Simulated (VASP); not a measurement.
# Cd3SbP: structure and properties in VASP, part 2 of 5

Aim: relax Cd3SbP, then compute properties on the relaxed cell. The cell is invented: it takes the structure of a Materials Project entry for Ca3SbP (space group 221 there), with some of its atoms replaced by other elements, volume scaled by an estimate. It may not be a known or stable phase.

VASP 6.6.1, plane waves and PAW; the level of theory is named at each step.

Still holding for the runs below: The k-mesh is coarse for a metal.

So far. Step 2 (Rough relaxation of the start cell): It ends with forces that vanish by symmetry and a pressure of 0.19 GPa.

## Step 3: Relaxing cell and atoms (LDA)

Level of this step: LDA; plane waves and PAW (Sb, Cd, P); invented cell (VASP).

Properties are meant for the cell that this level of theory prefers, so cell and atoms are relaxed first (ISIF = 3) until forces and stress are small; EDIFFG sets the threshold.

INCAR

```
SYSTEM = Cd3SbP
PREC = Accurate
ENCUT = 400
EDIFF = 1E-06
NELM = 100
ISMEAR = 0
SIGMA = 0.05
LREAL = .FALSE.
ALGO = Normal
GGA = CA
NBANDS = 29
LORBIT = 11
LWAVE = .FALSE.
LCHARG = .FALSE.
KPAR = 2
IBRION = 2
NSW = 60
ISIF = 3
EDIFFG = -0.01
```

POSCAR

```
Cd3SbP
1.0
    4.9559452134      0.0000000000      0.0000000000
    0.0000000000      4.9559452134      0.0000000000
    0.0000000000      0.0000000000      4.9559452134
Sb Cd P
1 3 1
Direct
    0.0000000000      0.0000000000      0.0000000000
    0.0000000000      0.5000000000      0.5000000000
    0.5000000000      0.0000000000      0.5000000000
    0.5000000000      0.5000000000      0.0000000000
    0.5000000000      0.5000000000      0.5000000000
```

KPOINTS

```
Automatic mesh
0
Gamma
6 6 6
0 0 0
```

The projector-augmented-wave data sets are Sb, Cd and P (LDA family, release 64).

Launch:

```bash
> mpirun -np 2 vasp_std
```

Log:

```text
[... set-up lines as in an earlier step ...]
 entering main loop
       N       E                     dE             d eps       ncg     rms          rms(c)
DAV:   1     0.276587700596E+03    0.27659E+03   -0.18942E+04  1160   0.118E+03
DAV:   2    -0.212337605007E+01   -0.27871E+03   -0.26966E+03  1265   0.337E+02
DAV:   3    -0.145167434323E+02   -0.12393E+02   -0.12264E+02  1361   0.758E+01
DAV:   4    -0.146382922743E+02   -0.12155E+00   -0.12149E+00  1255   0.645E+00
DAV:   5    -0.146398299016E+02   -0.15376E-02   -0.15375E-02  1326   0.758E-01    0.114E+01
DAV:   6    -0.135802526570E+02    0.10596E+01   -0.27353E+00  1335   0.150E+01    0.850E+00
DAV:   7    -0.135467078714E+02    0.33545E-01   -0.59151E-01  1255   0.371E+00    0.369E+00
DAV:   8    -0.135337733896E+02    0.12934E-01   -0.53628E-02  1250   0.219E+00    0.705E-01
DAV:   9    -0.135323288480E+02    0.14445E-02   -0.77990E-03  1265   0.865E-01    0.107E-01
DAV:  10    -0.135323419218E+02   -0.13074E-04   -0.10658E-03  1255   0.233E-01    0.627E-02
DAV:  11    -0.135322411694E+02    0.10075E-03   -0.22237E-04  1230   0.972E-02    0.328E-02
DAV:  12    -0.135322419547E+02   -0.78530E-06   -0.59224E-05  1265   0.396E-02    0.116E-02
DAV:  13    -0.135322420679E+02   -0.11315E-06   -0.56211E-06  1138   0.146E-02
   1 F= -.13532242E+02 E0= -.13527763E+02  d E =-.135322E+02
 curvature:   0.00 expect dE= 0.000E+00 dE for cont linesearch  0.000E+00
 trial: gam= 0.00000 g(F)=  0.000E+00 g(S)=  0.657E-02 ort = 0.000E+00 (trialstep = 0.100E+01)
 search vector abs. value=  0.657E-02
 bond charge predicted
       N       E                     dE             d eps       ncg     rms          rms(c)
DAV:   1    -0.136267742146E+02   -0.94532E-01   -0.19646E+00  1240   0.146E+01    0.220E+00
DAV:   2    -0.135427153543E+02    0.84059E-01   -0.27226E-01  1245   0.627E+00    0.715E-01
DAV:   3    -0.135356978789E+02    0.70175E-02   -0.17230E-02  1240   0.105E+00    0.625E-01
DAV:   4    -0.135348347843E+02    0.86309E-03   -0.14855E-03  1256   0.222E-01    0.387E-01
DAV:   5    -0.135344912096E+02    0.34357E-03   -0.55975E-04  1185   0.129E-01    0.313E-02
DAV:   6    -0.135344826060E+02    0.86036E-05   -0.89526E-05  1225   0.652E-02    0.163E-02
DAV:   7    -0.135344840541E+02   -0.14481E-05   -0.13698E-05  1193   0.309E-02    0.925E-03
DAV:   8    -0.135344843471E+02   -0.29300E-06   -0.55606E-07   645   0.698E-03
   2 F= -.13534484E+02 E0= -.13530471E+02  d E =-.224228E-02
 trial-energy change:   -0.002242  1 .order   -0.002166   -0.006568    0.002236
 step:   0.7556(harm=  0.7460)  dis= 0.00000  next Energy=   -13.534757 (dE=-0.251E-02)
 bond charge predicted
       N       E                     dE             d eps       ncg     rms          rms(c)
DAV:   1    -0.135402260085E+02   -0.57420E-02   -0.11766E-01  1230   0.359E+00    0.557E-01
DAV:   2    -0.135352626102E+02    0.49634E-02   -0.15716E-02  1255   0.152E+00    0.187E-01
DAV:   3    -0.135348301569E+02    0.43245E-03   -0.10305E-03  1240   0.267E-01    0.163E-01
DAV:   4    -0.135347689593E+02    0.61198E-04   -0.87838E-05  1263   0.531E-02    0.890E-02
DAV:   5    -0.135347511140E+02    0.17845E-04   -0.26340E-05  1185   0.296E-02    0.803E-03
DAV:   6    -0.135347508047E+02    0.30925E-06   -0.54191E-06  1114   0.159E-02
   3 F= -.13534751E+02 E0= -.13530632E+02  d E =-.250874E-02
 curvature:  -0.37 expect dE=-0.137E-05 dE for cont linesearch -0.137E-05
 trial: gam=-0.02309 g(F)=  0.203E-64 g(S)=  0.367E-05 ort = 0.155E-03 (trialstep = 0.951E+00)
 search vector abs. value=  0.216E-08
 reached required accuracy - stopping structural energy minimisation
```

The job ended after 23 s (2 MPI ranks of Intel Xeon Platinum 8488C (Sapphire Rapids), shared host; peak memory 0.35 GiB).

From OUTCAR (step 3):

```text
  LATTYP: Found a simple cubic cell.
 ALAT       =     4.9559452134

The static configuration has the point symmetry O_h .

 Found     20 irreducible k-points:

   k-points           NKPTS =     20   k-points in BZ     NKDIM =     20   number of bands    NBANDS=     29

   dimension x,y,z NGX =    32 NGY =   32 NGZ =   32
   dimension x,y,z NGXF=    64 NGYF=   64 NGZF=   64

   ENCUT  =  400.0 eV  29.40 Ry    5.42 a.u.   8.08  8.08  8.08*2*pi/ulx,y,z

   NELECT =      46.0000    total number of electrons

 E-fermi :   3.6190

 k-point     1 :       0.0000    0.0000    0.0000
  band No.  band energies     occupation
    ...
     21       2.6612      2.00000
     22       2.6612      2.00000
     23       3.4598      1.99999
     24       3.4598      1.99999
     25       3.4598      1.99999
     26       3.8179      0.00000
     27       8.7909      0.00000
     28       8.7909      0.00000
     29       8.7909      0.00000

 k-point     2 :       0.1667    0.0000    0.0000
  band No.  band energies     occupation
    ...
     20      -0.3287      2.00000
     21       2.1601      2.00000
     22       2.7485      2.00000
     23       3.4222      2.00000
     24       3.4222      2.00000
     25       3.7638      0.00004
     26       5.1899      0.00000
     27       7.7710      0.00000
     28       8.1173      0.00000
     29       8.1173      0.00000

  Total       -0.0112666     -0.0112666     -0.0112666      0.0000000      0.0000000      0.0000000
  in kB       -0.1498503     -0.1498503     -0.1498503      0.0000000      0.0000000      0.0000000
  external PRESSURE =      -0.1498503 kB  Pullay stress =       0.0000000 kB

  energy-cutoff  :      400.00
  volume of cell :      120.46
      direct lattice vectors                 reciprocal lattice vectors
     4.938733824  0.000000000  0.000000000     0.202481048 -0.000000000  0.000000000
     0.000000000  4.938733824  0.000000000    -0.000000000  0.202481048 -0.000000000
    -0.000000000  0.000000000  4.938733824    -0.000000000 -0.000000000  0.202481048

 POSITION                                       TOTAL-FORCE (eV/Angst)
 -----------------------------------------------------------------------------------
      0.00000      0.00000      0.00000         0.000000     -0.000000     -0.000000
      0.00000      2.46937      2.46937        -0.000000      0.000000     -0.000000
      2.46937      0.00000      2.46937         0.000000      0.000000     -0.000000
      2.46937      2.46937      0.00000         0.000000     -0.000000     -0.000000
      2.46937      2.46937      2.46937        -0.000000     -0.000000      0.000000
 -----------------------------------------------------------------------------------
    total drift:                                0.000000     -0.000000     -0.000000

  FREE ENERGIE OF THE ION-ELECTRON SYSTEM (eV)
  ---------------------------------------------------
  free  energy   TOTEN  =       -13.5347508047 eV

  energy  without entropy=      -13.5265122362  energy(sigma->0) =      -13.53063152

 total charge
# of ion       s       p       d       tot
------------------------------------------
    1        1.199   1.170   0.011   2.380
    2        0.524   0.281   9.518  10.323
    3        0.524   0.281   9.518  10.323
    4        0.524   0.281   9.518  10.323
    5        1.064   1.496   0.000   2.561
--------------------------------------------------
tot          3.837   3.508  28.564  35.910

[... 2 parts as in an earlier step ...]

[... 7 further parts left out ...]
```

CONTCAR:

```
Cd3SbP
   1.00000000000000
     4.9387338244573886    0.0000000000000000    0.0000000000000000
     0.0000000000000000    4.9387338244573886    0.0000000000000000
    -0.0000000000000000    0.0000000000000000    4.9387338244573886
  Sb              Cd              P
     1     3     1
Direct
     0.0000000000000000    0.0000000000000000    0.0000000000000000
     0.0000000000000000    0.5000000000000000    0.5000000000000000
     0.5000000000000000    0.0000000000000000    0.5000000000000000
     0.5000000000000000    0.5000000000000000    0.0000000000000000
     0.5000000000000000    0.5000000000000000    0.5000000000000000
```

Step by step:

| step | energy less that of the first step (eV) | largest force (eV/Å) | pressure (GPa) | volume (Å³) |
| --- | --- | --- | --- | --- |
| 1 | 0.0000 | 0.0000 | -0.63 | 121.72 |
| 2 | -0.0022 | 0.0000 | 0.22 | 120.05 |
| 3 | -0.0025 | 0.0000 | -0.01 | 120.46 |

```
conventional cell, symmetrised  before  after  change
                         a (Å)   4.956  4.939  -0.3 %
                         b (Å)   4.956  4.939  -0.3 %
                         c (Å)   4.956  4.939  -0.3 %
              volume (Å³/atom)   24.34  24.09  -1.0 %
```

The relaxed structure:

```
Sb Cd P
1.0
     4.93873    0.00000    0.00000
     0.00000    4.93873    0.00000
     0.00000    0.00000    4.93873
Sb Cd P
1 3 1
Direct
  0.00000 0.00000 0.00000
  0.00000 0.50000 0.50000
  0.50000 0.00000 0.50000
  0.50000 0.50000 0.00000
  0.50000 0.50000 0.50000
```

This step gave:

- irreducible k-points: 20
- free energy (TOTEN): -13.53 eV
- energy at zero smearing: -13.53 eV
- Fermi energy: 3.619 eV
- pressure: -0.01499 GPa
- SCF cycles over all ionic steps: 27

It ends with forces that vanish by symmetry and a pressure of -0.01 GPa.

## Step 4: Second relaxation

A relaxation keeps the plane waves of the cell it began with, so it is repeated from the new cell, on a basis made for it.

INCAR is that of step 3.

POSCAR, as its differences from that of step 3:

```diff
@@ -2,5 +2,5 @@
 1.0
-    4.9559452134      0.0000000000      0.0000000000
-    0.0000000000      4.9559452134      0.0000000000
-    0.0000000000      0.0000000000      4.9559452134
+    4.9387338245      0.0000000000      0.0000000000
+    0.0000000000      4.9387338245      0.0000000000
+    0.0000000000      0.0000000000      4.9387338245
 Sb Cd P
```

KPOINTS is that of step 3.

Launch:

```bash
> mpirun -np 2 vasp_std
```

Log:

```text
[... set-up lines as in an earlier step ...]
 entering main loop
       N       E                     dE             d eps       ncg     rms          rms(c)
DAV:   1     0.276019736136E+03    0.27602E+03   -0.18805E+04  1168   0.117E+03
DAV:   2    -0.196222886233E+01   -0.27798E+03   -0.26984E+03  1265   0.338E+02
DAV:   3    -0.145092142936E+02   -0.12547E+02   -0.12380E+02  1328   0.769E+01
DAV:   4    -0.146457431707E+02   -0.13653E+00   -0.13638E+00  1280   0.666E+00
DAV:   5    -0.146474462275E+02   -0.17031E-02   -0.17029E-02  1298   0.796E-01    0.117E+01
DAV:   6    -0.135803359080E+02    0.10671E+01   -0.27527E+00  1349   0.152E+01    0.868E+00
DAV:   7    -0.135448951333E+02    0.35441E-01   -0.59579E-01  1265   0.375E+00    0.374E+00
DAV:   8    -0.135320198821E+02    0.12875E-01   -0.53089E-02  1255   0.220E+00    0.692E-01
DAV:   9    -0.135307036157E+02    0.13163E-02   -0.66646E-03  1260   0.801E-01    0.102E-01
DAV:  10    -0.135307033438E+02    0.27191E-06   -0.55772E-04  1265   0.158E-01    0.473E-02
DAV:  11    -0.135306764076E+02    0.26936E-04   -0.80162E-05  1245   0.542E-02    0.325E-02
DAV:  12    -0.135306779190E+02   -0.15114E-05   -0.45886E-05  1273   0.424E-02    0.805E-03
DAV:  13    -0.135306767552E+02    0.11638E-05   -0.47017E-06  1108   0.115E-02    0.808E-03
DAV:  14    -0.135306764577E+02    0.29746E-06   -0.19709E-06   960   0.687E-03
   1 F= -.13530676E+02 E0= -.13526538E+02  d E =-.135307E+02
 curvature:   0.00 expect dE= 0.000E+00 dE for cont linesearch  0.000E+00
 trial: gam= 0.00000 g(F)=  0.000E+00 g(S)=  0.154E-05 ort = 0.000E+00 (trialstep = 0.100E+01)
 search vector abs. value=  0.154E-05
 reached required accuracy - stopping structural energy minimisation
```

Wall time 11 s (2 MPI ranks); peak memory 0.35 GiB.

Parts of OUTCAR (step 4):

```text
  LATTYP: Found a simple cubic cell.
 ALAT       =     4.9387338245

The static configuration has the point symmetry O_h .

 Found     20 irreducible k-points:

   ENCUT  =  400.0 eV  29.40 Ry    5.42 a.u.   8.05  8.05  8.05*2*pi/ulx,y,z

   NELECT =      46.0000    total number of electrons

 E-fermi :   3.6192

 k-point     1 :       0.0000    0.0000    0.0000
  band No.  band energies     occupation
    ...
     21       2.6610      2.00000
     22       2.6610      2.00000
     23       3.4601      1.99999
     24       3.4601      1.99999
     25       3.4601      1.99999
     26       3.8180      0.00000
     27       8.7908      0.00000
     28       8.7908      0.00000
     29       8.7908      0.00000

 k-point     2 :       0.1667    0.0000    0.0000
  band No.  band energies     occupation
    ...
     20      -0.3287      2.00000
     21       2.1602      2.00000
     22       2.7483      2.00000
     23       3.4226      2.00000
     24       3.4226      2.00000
     25       3.7637      0.00004
     26       5.1901      0.00000
     27       7.7710      0.00000
     28       8.1173      0.00000
     29       8.1173      0.00000

  Total       -0.0072911     -0.0072911     -0.0072911      0.0000000      0.0000000     -0.0000000
  in kB       -0.0969744     -0.0969744     -0.0969744      0.0000000      0.0000000     -0.0000000
  external PRESSURE =      -0.0969744 kB  Pullay stress =       0.0000000 kB

  energy-cutoff  :      400.00
  volume of cell :      120.46
      direct lattice vectors                 reciprocal lattice vectors
     4.938733824  0.000000000  0.000000000     0.202481048  0.000000000  0.000000000
     0.000000000  4.938733824  0.000000000     0.000000000  0.202481048  0.000000000
     0.000000000  0.000000000  4.938733824     0.000000000  0.000000000  0.202481048

 POSITION                                       TOTAL-FORCE (eV/Angst)
 -----------------------------------------------------------------------------------
      0.00000      0.00000      0.00000         0.000000      0.000000      0.000000
      0.00000      2.46937      2.46937         0.000000      0.000000      0.000000
      2.46937      0.00000      2.46937         0.000000      0.000000      0.000000
      2.46937      2.46937      0.00000         0.000000      0.000000      0.000000
      2.46937      2.46937      2.46937         0.000000      0.000000      0.000000
 -----------------------------------------------------------------------------------
    total drift:                                0.000000     -0.000000     -0.000000

  FREE ENERGIE OF THE ION-ELECTRON SYSTEM (eV)
  ---------------------------------------------------
  free  energy   TOTEN  =       -13.5306764577 eV

  energy  without entropy=      -13.5223995070  energy(sigma->0) =      -13.52653798

 total charge
# of ion       s       p       d       tot
------------------------------------------
    1        1.199   1.170   0.011   2.380
    2        0.525   0.281   9.517  10.322
    3        0.525   0.281   9.517  10.322
    4        0.525   0.281   9.517  10.322
    5        1.064   1.496   0.000   2.561
--------------------------------------------------
tot          3.838   3.508  28.563  35.908

[... 5 parts as in an earlier step ...]

[... 6 further parts left out ...]
```

CONTCAR:

```
Cd3SbP
   1.00000000000000
     4.9387338244999999    0.0000000000000000    0.0000000000000000
     0.0000000000000000    4.9387338244999999    0.0000000000000000
     0.0000000000000000    0.0000000000000000    4.9387338244999999
  Sb              Cd              P
     1     3     1
Direct
     0.0000000000000000    0.0000000000000000    0.0000000000000000
     0.0000000000000000    0.5000000000000000    0.5000000000000000
     0.5000000000000000    0.0000000000000000    0.5000000000000000
     0.5000000000000000    0.5000000000000000    0.0000000000000000
     0.5000000000000000    0.5000000000000000    0.5000000000000000
```

Little changed from the start: no atom moved by 0.005 Å and no cell edge by 0.1 %.

This step gave:

* pressure: -0.009697 GPa
* SCF cycles over all ionic steps: 14

It ends with forces that vanish by symmetry and a pressure of -0.01 GPa. The volume moved by under 0.01 %: the run met its threshold at the first step.

[end of part 2 of 5]

[Lines on the potential files, build, host, timing and source positions are cut from VASP's logs without a mark.]

[Logs are printed without paths, hosts, clocks, repeated set-up lines and the standing remarks that a program may print on its own settings, such as how far it seeks lower states.]

[Hosts, paths, dates, database ids (printed as entryN), source tags and the programs' standing remarks are cut or masked in the printed files.]

[A measured line is paired with the nearest computed mode of its activity, which favours agreement.]

[In band tables of VASP the shares of atoms and orbitals are scaled to a sum of 1 inside the atoms' spheres.]
